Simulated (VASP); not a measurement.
Calculation: PBE GGA with D3 dispersion (Becke-Johnson damping), VASP's PBE PAW potentials (set 64) (plane waves; VASP 6.6.1).

VASP input:

KPOINTS:
```
k-points along high-symmetry lines
15
Line-mode
Reciprocal
  0.000000   0.000000   0.000000 ! GAMMA
  0.500000   0.000000   0.500000 ! X

  0.500000   0.000000   0.500000 ! X
  0.625000   0.250000   0.625000 ! U

  0.375000   0.375000   0.750000 ! K
  0.000000   0.000000   0.000000 ! GAMMA

  0.000000   0.000000   0.000000 ! GAMMA
  0.500000   0.500000   0.500000 ! L

  0.500000   0.500000   0.500000 ! L
  0.500000   0.250000   0.750000 ! W

  0.500000   0.250000   0.750000 ! W
  0.500000   0.000000   0.500000 ! X
```

INCAR:
```
ALGO = Normal   ! blocked Davidson
SIGMA = 0.05
LORBIT = 11
LCHARG = .FALSE.
ICHARG = 11   ! fixed density
LASPH = .TRUE.   ! aspherical one-centre terms
IVDW = 12
PREC = Accurate
SYSTEM = Ca
NELM = 100   ! most electronic steps
ENCUT = 520   ! plane-wave cut-off (eV)
EDIFF = 1E-7
ISMEAR = 0
LREAL = .FALSE.   ! projection in real space or not
LWAVE = .FALSE.
GGA = PE   ! PBE
```

**POSCAR**
```
Ca
1
   -0.0000000000     2.7178743437     2.7178743437
    2.7178743437     0.0000000000     2.7178743437
    2.7178743437     2.7178743437     0.0000000000
Ca
1
Direct
  0.0000000000   1.0000000000   0.0000000000
```

POTCAR, in this order: Ca_sv (PBE.64 set). Program: vasp_std. Read from the step before: CHGCAR.

The run wrote:

File OSZICAR:
```
       N       E                     dE             d eps       ncg     rms          rms(c)
DAV:   1     0.621776545465E+02    0.62178E+02   -0.51186E+03  1620   0.100E+03
DAV:   2    -0.812121070586E+00   -0.62990E+02   -0.62683E+02  1669   0.228E+02
DAV:   3    -0.204539777033E+01   -0.12333E+01   -0.12226E+01  2594   0.339E+01
DAV:   4    -0.209522856868E+01   -0.49831E-01   -0.49805E-01  2379   0.488E+00
DAV:   5    -0.209600674785E+01   -0.77818E-03   -0.77757E-03  2656   0.385E-01
DAV:   6    -0.209601320148E+01   -0.64536E-05   -0.64529E-05  2217   0.311E-02
DAV:   7    -0.209601328099E+01   -0.79503E-07   -0.79775E-07  2666   0.305E-03
   1 F= -.23370801E+01 E0= -.23358506E+01  d E =-.245892E-02
```

### OUTCAR
```
 val. band max:        2.1620822931   @ k =   0.5000   0.1786   0.6786

 cond. band min:       2.1944409479   @ k =   0.5000   0.3214   0.6786



 k-point     1 :       0.0000    0.0000    0.0000
  band No.  band energies     occupation
      1     -39.7354      2.00000
      2     -20.6459      2.00000
      3     -20.6459      2.00000
      4     -20.6459      2.00000
      5      -1.9511      2.00000
      6       4.5689      0.00000
      7       4.5689      0.00000
      8       4.5689      0.00000
      9       5.7019      0.00000

 k-point     2 :       0.0357    0.0000    0.0357
  band No.  band energies     occupation
      1     -39.7351      2.00000
      2     -20.6480      2.00000
      3     -20.6467      2.00000
      4     -20.6467      2.00000
      5      -1.9206      2.00000
      6       4.5354      0.00000
      7       4.5811      0.00000
      8       4.5811      0.00000
      9       5.6870      0.00000

 k-point     3 :       0.0714    0.0000    0.0714
  band No.  band energies     occupation
      1     -39.7343      2.00000
      2     -20.6541      2.00000
      3     -20.6489      2.00000
      4     -20.6489      2.00000
      5      -1.8296      2.00000
      6       4.4394      0.00000
      7       4.6179      0.00000
      8       4.6179      0.00000
      9       5.6495      0.00000

 k-point     4 :       0.1071    0.0000    0.1071
  band No.  band energies     occupation
      1     -39.7329      2.00000
      2     -20.6639      2.00000
      3     -20.6525      2.00000
      4     -20.6525      2.00000
      5      -1.6795      2.00000
      6       4.2924      0.00000
      7       4.6798      0.00000
      8       4.6798      0.00000
      9       5.4636      0.00000

 k-point     5 :       0.1429    0.0000    0.1429
  band No.  band energies     occupation
      1     -39.7311      2.00000
      2     -20.6768      2.00000
      3     -20.6573      2.00000
      4     -20.6573      2.00000
...
```

The density is held fixed in this step, so its total energy and stress have no physical meaning.

The crystal is Ca in the fcc structure, a metal. The printed band edges seem to leave a small gap only because they are taken from the few k-points on these lines; it is not a real band gap. It was relaxed first, which changed the volume by -8 %.
